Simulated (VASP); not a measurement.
VASP runs on CuI (space group P4/nmm) share one base input (PBEsol GGA, plane waves, VASP's PBE PAW potentials (set 64)) and change the settings named in each case.

File POSCAR:
```
CuI
13.102920
  0.3121594271   0.0000000000   0.0000000000
  0.0000000000   0.3121594271   0.0000000000
  0.0000000000   0.0000000000   0.5000000000
Cu I
2 2
Cartesian
  0.1560797135   0.1560797135   0.0000000000
  0.0000000000   0.0000000000   0.0000000000
  0.1560797135   0.0000000000   0.1284850000
  0.0000000000   0.1560797135   0.3715150000
```

**KPOINTS**
```
Automatic mesh
0
Gamma
4 4 3
0 0 0
```

**INCAR**
```
ALGO = Normal
EDIFF = 1E-6
ENCUT = 300
GGA = PS
ISIF = 2
ISMEAR = -1
LASPH = .TRUE.
LCHARG = .FALSE.
LMAXMIX = 4
LREAL = .FALSE.
LWAVE = .FALSE.
NELM = 100
PREC = Accurate
SIGMA = 0.05
SYSTEM = CuI
```

POTCAR, in this order: Cu I (PBE.64 set). Program: vasp_std.

| change | E(σ→0) (eV/atom) | pressure (GPa) |
|---|---|---|
| base run | -3.1476 | -1.92 |
| GGA removed, POTCAR Cu I (LDA.64 set) | -3.4519 | -3.73 |
| GGA_COMPAT = .FALSE., LNONCOLLINEAR = .TRUE., LSORBIT = .TRUE., MAGMOM = 0.0 0.0 0.0 0.0 0.0 0.0 0.0 0.0 0.0 0.0 0.0 0.0, program vasp_ncl | -3.2149 | -1.82 |
| KPOINTS 3×3×2 Γ-centred mesh | -3.1180 | -1.52 |
| LDAU = .TRUE., LDAUJ = 0 0, LDAUL = 2 -1, LDAUTYPE = 2, LDAUU = 7.0 0 | -2.2236 | -1.16 |
 Energies of different potentials or functionals have different zeros.  Unless said otherwise, spin-orbit coupling is left out, though it shifts the bands of the heavy elements here. At 300 eV the pressure can carry a Pulay error.

Left out are runs that ran out of time, are held back, or changed the cell or the kind of run, fixed moments of cells without a moment, rows past the twelfth, gaps on odd meshes, pressures of charged cells and columns that move by less than the noise.

The structure comes from a computed database's CuI entry (P4/nmm); how it stands against other phases isn't given here. The cell was not relaxed at this level.
